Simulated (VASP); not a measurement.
# Ti2BiO6 (Fm-3m) in VASP: further runs

The runs below take Ti2BiO6 through single point, relaxation of volume and atoms at fixed shape, with r2SCAN.

All numbers are computed with VASP 6.6.1; they aren't measurements. Logs are shortened: lines on timing, memory, paths and dates and some standing lists are left out, and cuts for length are marked.

### Step 1. The cell of the first run

It takes space group Fm-3m (No. 225, cubic). Conventional cell: a = 7.691 Å, b = 7.691 Å, c = 7.691 Å, α = 90.00°, β = 90.00°, γ = 90.00°. Within 2.5 Å of Ti (site symmetry -43m) lie 6 O at 1.92 Å. Within 3.6 Å of Bi (site symmetry m-3m) lie 12 O at 2.72 Å and 8 Ti at 3.33 Å. O (site symmetry mmm) has 2 Ti at 1.92 Å within 2.5 Å.

### Step 2. Single point, r2SCAN

File POSCAR:

```
Ti2BiO6
1.0
    0.0000000000      3.8455381216      3.8455381216
    3.8455381216      0.0000000000      3.8455381216
    3.8455381216      3.8455381216      0.0000000000
Ti Bi O
2 1 6
Direct
    0.2500000000      0.2500000000      0.2500000000
    0.7500000000      0.7500000000      0.7500000000
    0.5000000000      0.5000000000      0.5000000000
    0.5000000000      0.0000000000      0.0000000000
    0.0000000000      0.5000000000      0.5000000000
    0.0000000000      0.0000000000      0.5000000000
    0.5000000000      0.5000000000      0.0000000000
    0.0000000000      0.5000000000      0.0000000000
    0.5000000000      0.0000000000      0.5000000000
```

File INCAR.step1:

```
SYSTEM = Ti2BiO6
ALGO = Normal ; EDIFF = 1E-4
ENCUT = 520 ; GGA = PE
ISMEAR = -1 ; LASPH = .TRUE.
LCHARG = .FALSE. ; LREAL = .FALSE.
LWAVE = .TRUE. ; NBANDS = 48
NELM = 80 ; PREC = Accurate
SIGMA = 0.05
```

File INCAR.step2:

```
SYSTEM = Ti2BiO6
ALGO = Normal ; EDIFF = 1E-6
ENCUT = 520 ; ISIF = 2
ISMEAR = -1 ; ISTART = 1
LASPH = .TRUE. ; LCHARG = .FALSE.
LMIXTAU = .TRUE. ; LREAL = .FALSE.
LWAVE = .FALSE. ; METAGGA = R2SCAN
NBANDS = 48 ; NELM = 80
PREC = Accurate ; SIGMA = 0.05
```

File KPOINTS:

```
k-points
0
G
  5 5 5
  0 0 0
```

Potentials or basis: VASP PAW PBE potentials, release 64 (Ti_sv, Bi_d, O).

Started as:

```
cat potpaw_PBE.64/Ti_sv/POTCAR potpaw_PBE.64/Bi_d/POTCAR potpaw_PBE.64/O/POTCAR > POTCAR
cp INCAR.step1 INCAR
mpirun -np 1 vasp_std > vasp.out
cp INCAR.step2 INCAR
mpirun -np 1 vasp_std > vasp.out
```

OUTCAR:

```text
SYSTEM = Ti2BiO6
   EDIFF = 1E-6
   ENCUT = 520
   ISIF = 2
   ISMEAR = -1
   ISTART = 1
   LASPH = .TRUE.
   LREAL = .FALSE.
   METAGGA = R2SCAN
   NELM = 80
   PREC = Accurate

 ion  position               nearest neighbor table
   1  0.250  0.250  0.250-   4 1.92   5 1.92   6 1.92   7 1.92   8 1.92   9 1.92   3 3.33   3 3.33
                             3 3.33   3 3.33
   2  0.750  0.750  0.750-   4 1.92   5 1.92   6 1.92   7 1.92   8 1.92   9 1.92   3 3.33   3 3.33
                             3 3.33   3 3.33
   3  0.500  0.500  0.500-   5 2.72   7 2.72   9 2.72   4 2.72   7 2.72   8 2.72   4 2.72   6 2.72
                             9 2.72   5 2.72   6 2.72   8 2.72   2 3.33   1 3.33   1 3.33   2 3.33
   4  0.500  0.000  0.000-   1 1.92   2 1.92   3 2.72   3 2.72
   5  0.000  0.500  0.500-   1 1.92   2 1.92   3 2.72   3 2.72
   6  0.000  0.000  0.500-   1 1.92   2 1.92   3 2.72   3 2.72
   7  0.500  0.500  0.000-   1 1.92   2 1.92   3 2.72   3 2.72
   8  0.000  0.500  0.000-   1 1.92   2 1.92   3 2.72   3 2.72
   9  0.500  0.000  0.500-   1 1.92   2 1.92   3 2.72   3 2.72

  LATTYP: Found a face centered cubic cell.
 ALAT       =     7.6910762432

  Lattice vectors:

 A1 = (   0.0000000000,   3.8455381216,   3.8455381216)
 A2 = (   3.8455381216,   0.0000000000,   3.8455381216)
 A3 = (   3.8455381216,   3.8455381216,   0.0000000000)

Analysis of symmetry for initial positions (statically):
=====================================================================
 Subroutine PRICEL returns:
 Original cell was already a primitive cell.

 Routine SETGRP: Setting up the symmetry group for a
 face centered cubic supercell.

 Subroutine GETGRP returns: Found 48 space group operations
 (whereof 48 operations were pure point group operations)
 out of a pool of 48 trial point group operations.

The static configuration has the point symmetry O_h .

Analysis of symmetry for dynamics (positions and initial velocities):
=====================================================================
 Subroutine PRICEL returns:
 Original cell was already a primitive cell.

 Routine SETGRP: Setting up the symmetry group for a
 face centered cubic supercell.

 Subroutine GETGRP returns: Found 48 space group operations
 (whereof 48 operations were pure point group operations)
 out of a pool of 48 trial point group operations.

The dynamic configuration has the point symmetry O_h .

 Subroutine INISYM returns: Found 48 space group operations
 (whereof 48 operations are pure point group operations),
 and found     1 'primitive' translations

----------------------------------------------------------------------------------------

                                     Primitive cell

  volume of cell :     113.7369

  direct lattice vectors                    reciprocal lattice vectors
     0.000000000  3.845538122  3.845538122    -0.130020815  0.130020815  0.130020815
     3.845538122  0.000000000  3.845538122     0.130020815 -0.130020815  0.130020815
     3.845538122  3.845538122  0.000000000     0.130020815  0.130020815 -0.130020815

  length of vectors
     5.438412166  5.438412166  5.438412166     0.225202657  0.225202657  0.225202657

  position of ions in fractional coordinates (direct lattice)
     0.250000000  0.250000000  0.250000000
     0.750000000  0.750000000  0.750000000
     0.500000000  0.500000000  0.500000000
     0.500000000  0.000000000  0.000000000
     0.000000000  0.500000000  0.500000000
     0.000000000  0.000000000  0.500000000
     0.500000000  0.500000000  0.000000000
     0.000000000  0.500000000  0.000000000
     0.500000000  0.000000000  0.500000000

  ion indices of the primitive-cell ions
   primitive index   ion index
                 1           1
                 2           2
                 3           3
                 4           4
                 5           5
                 6           6
                 7           7
                 8           8
                 9           9

----------------------------------------------------------------------------------------

 KPOINTS: k-points

Automatic generation of k-mesh.
 Grid dimensions read from file:
 generate k-points for:    5    5    5

 Generating k-lattice:

  Cartesian coordinates                     Fractional coordinates (reciprocal lattice)
    -0.026004163  0.026004163  0.026004163     0.200000000  0.000000000  0.000000000
     0.026004163 -0.026004163  0.026004163     0.000000000  0.200000000  0.000000000
     0.026004163  0.026004163 -0.026004163     0.000000000  0.000000000  0.200000000

  Length of vectors
     0.045040531  0.045040531  0.045040531

  Shift w.r.t. Gamma in fractional coordinates (k-lattice)
     0.000000000  0.000000000  0.000000000

 Subroutine IBZKPT returns following result:
 ===========================================

 Found     10 irreducible k-points:

 Following reciprocal coordinates:
            Coordinates               Weight
  0.000000  0.000000  0.000000      1.000000
  0.200000  0.000000  0.000000      8.000000
  0.400000  0.000000  0.000000      8.000000
  0.200000  0.200000  0.000000      6.000000
  0.400000  0.200000  0.000000     24.000000
 -0.400000  0.200000  0.000000     24.000000
 -0.200000  0.200000  0.000000     12.000000
  0.400000  0.400000  0.000000      6.000000
 -0.400000  0.400000  0.000000     12.000000
 -0.400000  0.400000  0.200000     24.000000
   k-points           NKPTS =     10   k-points in BZ     NKDIM =     10   number of bands    NBANDS=     48
   number of dos      NEDOS =    301   number of ions     NIONS =      9
   total plane-waves  NPLWV =  64000
   dimension x,y,z NGX =    40 NGY =   40 NGZ =   40
   dimension x,y,z NGXF=    80 NGYF=   80 NGZF=   80
   ions per type =               2   1   6
   NGX,Y,Z   is equivalent  to a cutoff of  12.23, 12.23, 12.23 a.u.
   NGXF,Y,Z  is equivalent  to a cutoff of  24.46, 24.46, 24.46 a.u.
 SYSTEM =  Ti2BiO6
   PREC   = accura    normal or accurate (medium, high low for compatibility)
   ISTART =      1    job   : 0-new  1-cont  2-samecut
   ICHARG =      0    charge: 1-file 2-atom 10-const
   ISPIN  =      1    spin polarized calculation?
   LNONCOLLINEAR =      F non collinear calculations
   LSORBIT =      F    spin-orbit coupling
   LASPH  =      T    aspherical Exc in radial PAW
   ENCUT  =  520.0 eV  38.22 Ry    6.18 a.u.  10.11 10.11 10.11*2*pi/ulx,y,z
   NELM   =     80;   NELMIN=  2; NELMDL=  0     # of ELM steps
   EDIFF  = 0.1E-05   stopping-criterion for ELM
   LREAL  =      F    real-space projection
   EDIFFG = 0.1E-04   stopping-criterion for IOM
   NSW    =      0    number of steps for IOM
   IBRION =     -1    ionic relax: 0-MD 1-quasi-New 2-CG
   NFREE  =      0    steps in history (QN), initial steepest desc. (CG)
   ISIF   =      2    stress and relaxation
   ISYM   =      2    0-nonsym 1-usesym 2-fastsym
   POTIM  = 0.5000    time-step for ionic-motion
   TEBEG  =    0.0;   TEEND  =   0.0 temperature during run
   PSTRESS=    0.0 pullay stress
   NELECT =      75.0000    total number of electrons
   NUPDOWN=      -1.0000    fix difference up-down
   EMIN   =  10.00;   EMAX   =-10.00  energy-range for DOS
   EFERMI =   0.00;   METHOD = LEGACY
   ISMEAR =    -1;   SIGMA  =   0.05  broadening in eV -4-tet -1-fermi 0-gaus
   EFERMI_NEDOS =   21; number of points for ismear=-14 and -15
   IALGO  =     38    algorithm
   IMIX   =      4    mixing-type and parameters
     AMIX     =   0.40;   BMIX     =  1.00
     AMIX_MAG =   1.60;   BMIX_MAG =  1.00
  volume/ion in A,a.u.               =      12.64        85.28
  Fermi-wavevector in a.u.,A,eV,Ry     =   1.424934  2.692735 27.625778  2.030437
  Thomas-Fermi vector in A             =   2.545372
   LORBIT       =      0    0 simple, 1 ext, 2 COOP (PROOUT), +10 PAW based schemes
   METAGGA = R2SCAN    functional components
   LHFCALC =     F    Hartree Fock is set to
   AEXX    =    0.0000 exact exchange contribution
   IVDW    =     0    specifies the selected vdW correction
   LEPSILON=     F    determine dielectric tensor
   LRPA    =     F    only Hartree local field effects (RPA)
 non-spin polarized calculation
  energy-cutoff  :      520.00
  volume of cell :      113.74
 maximum number of plane-waves:      3119
   NGX = 21   NGY = 21   NGZ = 21

 number of electron      74.9999986 magnetization

 Free energy of the ion-electron system (eV)
  ---------------------------------------------------
  ext. energy  EPLUGINS =         0.00000000
  ---------------------------------------------------
  free energy    TOTEN  =      -141.16911581 eV

  energy without entropy =     -141.12060897  energy(sigma->0) =     -141.14486239

 E-fermi :   3.7757     XC(G=0): -11.3154

 val. band max:        3.7718328431   @ k =   0.2000   0.0000   0.0000
 cond. band min:       3.8056084863   @ k =  -0.4000   0.4000   0.0000
 fundamental gap:      0.0337756432
 Fermi energy:         3.7756710644

 k-point     1 :       0.0000    0.0000    0.0000
  band No.  band energies     occupation
      1     -54.6394      2.00000
      2     -54.6330      2.00000
      3     -29.9474      2.00000
      4     -29.9473      2.00000
      5     -29.9473      2.00000
      6     -29.8560      2.00000
[... 40 lines left out ...]
     47      10.3418      0.00000
     48      10.3418      0.00000

 k-point     2 :       0.2000    0.0000    0.0000
  band No.  band energies     occupation
      1     -54.6387      2.00000
      2     -54.6336      2.00000
      3     -29.9389      2.00000
      4     -29.9388      2.00000
      5     -29.9387      2.00000
      6     -29.8652      2.00000
[... 40 lines left out ...]
     47       9.6210      0.00000
     48      10.0136      0.00000

 k-point     3 :       0.4000    0.0000    0.0000
  band No.  band energies     occupation
      1     -54.6372      2.00000
      2     -54.6352      2.00000
      3     -29.9168      2.00000
      4     -29.9161      2.00000
      5     -29.9160      2.00000
      6     -29.8887      2.00000
[... 40 lines left out ...]
     47       9.4623      0.00000
     48      10.4805      0.00000

 k-point     4 :       0.2000    0.2000    0.0000
  band No.  band energies     occupation
      1     -54.6386      2.00000
      2     -54.6337      2.00000
      3     -29.9486      2.00000
      4     -29.9486      2.00000
      5     -29.9137      2.00000
      6     -29.8906      2.00000
[... 40 lines left out ...]
     47       9.8408      0.00000
     48       9.8408      0.00000

 k-point     5 :       0.4000    0.2000    0.0000
  band No.  band energies     occupation
      1     -54.6376      2.00000
      2     -54.6348      2.00000
      3     -29.9409      2.00000
      4     -29.9408      2.00000
      5     -29.9206      2.00000
      6     -29.8841      2.00000
[... 40 lines left out ...]
     47       9.3172      0.00000
     48       9.3254      0.00000

 k-point     6 :      -0.4000    0.2000    0.0000
  band No.  band energies     occupation
      1     -54.6364      2.00000
      2     -54.6359      2.00000
      3     -29.9431      2.00000
      4     -29.9187      2.00000
      5     -29.9180      2.00000
      6     -29.8862      2.00000
[... 40 lines left out ...]
     47       9.1299      0.00000
     48      10.0304      0.00000

 k-point     7 :      -0.2000    0.2000    0.0000
  band No.  band energies     occupation
      1     -54.6379      2.00000
      2     -54.6344      2.00000
      3     -29.9499      2.00000
      4     -29.9151      2.00000
      5     -29.9148      2.00000
      6     -29.8898      2.00000
[... 40 lines left out ...]
     47       9.3456      0.00000
     48       9.6128      0.00000

 k-point     8 :       0.4000    0.4000    0.0000
  band No.  band energies     occupation
      1     -54.6374      2.00000
      2     -54.6349      2.00000
      3     -29.9506      2.00000
      4     -29.9506      2.00000
      5     -29.9461      2.00000
      6     -29.8586      2.00000
[... 40 lines left out ...]
     47       8.9008      0.00000
     48       9.0597      0.00000

 k-point     9 :      -0.4000    0.4000    0.0000
  band No.  band energies     occupation
      1     -54.6368      2.00000
      2     -54.6355      2.00000
      3     -29.9546      2.00000
      4     -29.9422      2.00000
      5     -29.9420      2.00000
      6     -29.8619      2.00000
[... 40 lines left out ...]
     47       8.8726      0.00000
     48       9.3105      0.00000

 k-point    10 :      -0.4000    0.4000    0.2000
  band No.  band energies     occupation
      1     -54.6367      2.00000
      2     -54.6356      2.00000
      3     -29.9521      2.00000
      4     -29.9445      2.00000
      5     -29.9170      2.00000
      6     -29.8873      2.00000
[... 40 lines left out ...]
     47       8.9156      0.00000
     48       9.4799      0.00000

------------------------ aborting loop because EDIFF is reached ----------------------------------------

  FORCE on cell =-STRESS in cart. coord.  units (eV):
  Direction    XX          YY          ZZ          XY          YZ          ZX
  --------------------------------------------------------------------------------------
  -------------------------------------------------------------------------------------
  Total        0.5175952      0.5175952      0.5175952     -0.0000000     -0.0000000      0.0000000
  in kB        7.2912076      7.2912076      7.2912076     -0.0000000     -0.0000000      0.0000000
  external PRESSURE =       7.2912076 kB  Pullay stress =       0.0000000 kB

 VOLUME and BASIS-vectors are now :
 -----------------------------------------------------------------------------
  energy-cutoff  :      520.00
  volume of cell :      113.74
      direct lattice vectors                 reciprocal lattice vectors
     0.000000000  3.845538122  3.845538122    -0.130020815  0.130020815  0.130020815
     3.845538122  0.000000000  3.845538122     0.130020815 -0.130020815  0.130020815
     3.845538122  3.845538122  0.000000000     0.130020815  0.130020815 -0.130020815

 POSITION                                       TOTAL-FORCE (eV/Angst)
 -----------------------------------------------------------------------------------
      1.92277      1.92277      1.92277        -0.000000      0.000000      0.000000
      5.76831      5.76831      5.76831        -0.000000     -0.000000     -0.000000
      3.84554      3.84554      3.84554         0.000000     -0.000000      0.000000
      0.00000      1.92277      1.92277         0.000000     -0.000000      0.000000
      3.84554      1.92277      1.92277         0.000000     -0.000000     -0.000000
      1.92277      1.92277      0.00000         0.000000     -0.000000     -0.000000
      1.92277      1.92277      3.84554         0.000000     -0.000000      0.000000
      1.92277      0.00000      1.92277         0.000000     -0.000000     -0.000000
      1.92277      3.84554      1.92277         0.000000     -0.000000     -0.000000
 -----------------------------------------------------------------------------------
    total drift:                               -0.000000     -0.000000      0.000000

  FREE ENERGIE OF THE ION-ELECTRON SYSTEM (eV)
  ---------------------------------------------------
  free  energy   TOTEN  =      -141.1691158116 eV

  energy  without entropy=     -141.1206089734  energy(sigma->0) =     -141.14486239
```

Wall time 10 min (1 thread of Oxide Virtual Turin-like, shared host); peak memory 0.24 GiB.

What came out:

```yaml
Free_energy: -141.1691 eV
Pressure: 0.7 GPa
Band_gap_on_the_k_mesh: zero (an odd number of electrons rules out a gap without spin polarisation)
```

Caveat: the PAW data sets were made with another functional, which shifts forces and pressure a little; spin-orbit coupling is left out, which moves the levels of the heavy elements; an odd number of electrons without spin polarisation forces a metal; a magnetic or distorted state may lie lower; semilocal functionals often make such compounds metallic where correlation or magnetic order opens a gap, which also shifts bond lengths.

### Step 3. Relaxation of volume and atoms at fixed shape, r2SCAN

This run uses another cell than the first one, of 13.48 Å³/atom.

Changes to POSCAR since step 2:

```diff
@@ -2,5 +2,5 @@
 1.0
-    0.0000000000      3.8455381216      3.8455381216
-    3.8455381216      0.0000000000      3.8455381216
-    3.8455381216      3.8455381216      0.0000000000
+    0.0000000000      3.9286940000      3.9286940000
+    3.9286940000      0.0000000000      3.9286940000
+    3.9286940000      3.9286940000      0.0000000000
 Ti Bi O
```

File INCAR.step1:

```
SYSTEM = Ti2BiO6
PREC = Accurate
ENCUT = 600
ISMEAR = -1
SIGMA = 0.05
LREAL = .FALSE.
LASPH = .TRUE.
NELM = 60
GGA = PE
ALGO = Normal
EDIFF = 1E-4
LWAVE = .TRUE.
LCHARG = .FALSE.
```

File INCAR.step2:

```
SYSTEM = Ti2BiO6
PREC = Accurate
ENCUT = 600
EDIFF = 1E-6
ISMEAR = -1
SIGMA = 0.05
LREAL = .FALSE.
LASPH = .TRUE.
NELM = 60
ALGO = Normal
ISIF = 8
LWAVE = .FALSE.
LCHARG = .FALSE.
METAGGA = R2SCAN
LMIXTAU = .TRUE.
IBRION = 2
NSW = 80
EDIFFG = -0.01
ISTART = 1
```

File KPOINTS:

```
regular mesh
0
G
  5 5 5
  0 0 0
```

Potentials or basis: VASP PAW PBE potentials, release 64 (Ti_sv, Bi_d, O).

Started as:

```
cat potpaw_PBE.64/Ti_sv/POTCAR potpaw_PBE.64/Bi_d/POTCAR potpaw_PBE.64/O/POTCAR > POTCAR
cp INCAR.step1 INCAR
mpirun -np 1 vasp_std > vasp.out
cp INCAR.step2 INCAR
mpirun -np 1 vasp_std > vasp.out
```

Run time: 46 min. Hardware: 1 thread of Oxide Virtual Turin-like, shared host; peak memory 0.37 GiB.

Results (log left out):

- Free energy: -141.2028 eV
- Relaxed volume: 12.67 Å³/atom
- Relaxed cell: a = 5.443 Å, b = 5.443 Å, c = 5.443 Å, α = 60.00°, β = 60.00°, γ = 60.00°
- Space group after relaxing (to 0.1 Å): Fm-3m (No. 225)
- Energy gained by relaxing: 27.3 meV/atom
- Ionic steps: 4
- Pressure after relaxing: 0.1 GPa
- Band gap on the k mesh: zero (an odd number of electrons rules out a gap without spin polarisation)

Step by step:
| step | energy change (eV) | largest force (eV/Å) | pressure (GPa) | volume (Å³) |
| --- | --- | --- | --- | --- |
| 1 | 0.0000 | 0.0000 | -10.32 | 121.28 |
| 2 | 0.0785 | 0.0000 | 14.97 | 106.67 |
| 3 | -0.2461 | 0.0000 | -0.15 | 114.14 |
| 4 | -0.2461 | 0.0000 | 0.09 | 114.00 |

Final structure:
```
CELL_PARAMETERS angstrom
0.00000 3.84855 3.84855
3.84855 0.00000 3.84855
3.84855 3.84855 0.00000
ATOMIC_POSITIONS crystal
Ti 0.25000 0.25000 0.25000
Ti 0.75000 0.75000 0.75000
Bi 0.50000 0.50000 0.50000
O 0.50000 0.00000 0.00000
O 0.00000 0.50000 0.50000
O 0.00000 0.00000 0.50000
O 0.50000 0.50000 0.00000
O 0.00000 0.50000 0.00000
O 0.50000 0.00000 0.50000
```

Levels at points of the mesh, in eV from the Fermi level:
```
           k point  band 35  band 36  band 37  band 38  band 39  band 40
(0.00, 0.00, 0.00)    -0.56     0.20     0.20     0.20     2.71     2.71
```

Caveat: the PAW data sets were made with another functional, which shifts forces and pressure a little; spin-orbit coupling is left out, which moves the levels of the heavy elements; an odd number of electrons without spin polarisation forces a metal; a magnetic or distorted state may lie lower; semilocal functionals often make such compounds metallic where correlation or magnetic order opens a gap, which also shifts bond lengths.

The gap in the log of VASP goes by the Fermi energy; the results here count the filled bands.